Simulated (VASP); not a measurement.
VASP runs on Se (space group P3_121) share one base input (PBE GGA, plane waves, VASP's PBE PAW potentials (set 64)) and change the settings named in each case.

### POSCAR
```
Se
1
    4.5471650000     0.0000000000     0.0000000000
   -2.2735830000     3.9379610000     0.0000000000
    0.0000000000     0.0000000000     5.0256010000
Se
3
Direct
  0.2178900000   0.0000000000   0.3333330000
  0.0000000000   0.2178900000   0.6666670000
  0.7821100000   0.7821100000   0.0000000000
```

### INCAR
```
! general
SYSTEM   =  Se
PREC     =  Accurate
ENCUT    =  300   ! plane-wave cut-off (eV)
LREAL    =  F
LASPH    =  T

! electronic loop
EDIFF    =  1E-6   ! SCF stop (eV)
NELM     =  100
ALGO     =  Normal
LMAXMIX  =  4

! smearing
ISMEAR   =  0
SIGMA    =  0.01   ! width (eV)

! functional
GGA      =  PE   ! PBE

! ions
ISIF     =  2   ! forces and stress, cell fixed

! output
LWAVE    =  F
LCHARG   =  F
```

**KPOINTS**
```
kpoints
0
Gamma
7 7 6
```

POTCAR, in this order: Se (PBE.64 set). Program: vasp_std.

```tsv
change	E(σ→0) (eV/atom)	pressure (GPa)	largest force (eV/Å)
base run	-3.5031	0.15	0.033
GGA = PS	-3.8057	-1.99	0.092
GGA_COMPAT = .FALSE., LNONCOLLINEAR = .TRUE., LSORBIT = .TRUE., MAGMOM = 0.0 0.0 0.0 0.0 0.0 0.0 0.0 0.0 0.0, program vasp_ncl	-3.5259	0.23	0.048
KPOINTS 2×2×1 Γ-centred mesh	-3.8161	-1.99	1.590
```
 Energies of different potentials or functionals have different zeros.

Left out are runs that ran out of time, are held back, or changed the cell or the kind of run, fixed moments of cells without a moment, rows past the twelfth, gaps on odd meshes, pressures of charged cells and columns that move by less than the noise.

The structure comes from a computed database's Se entry; how it stands against other phases isn't given here. The cell was not relaxed at this level, its lattice was scaled by up to 2.5 %.
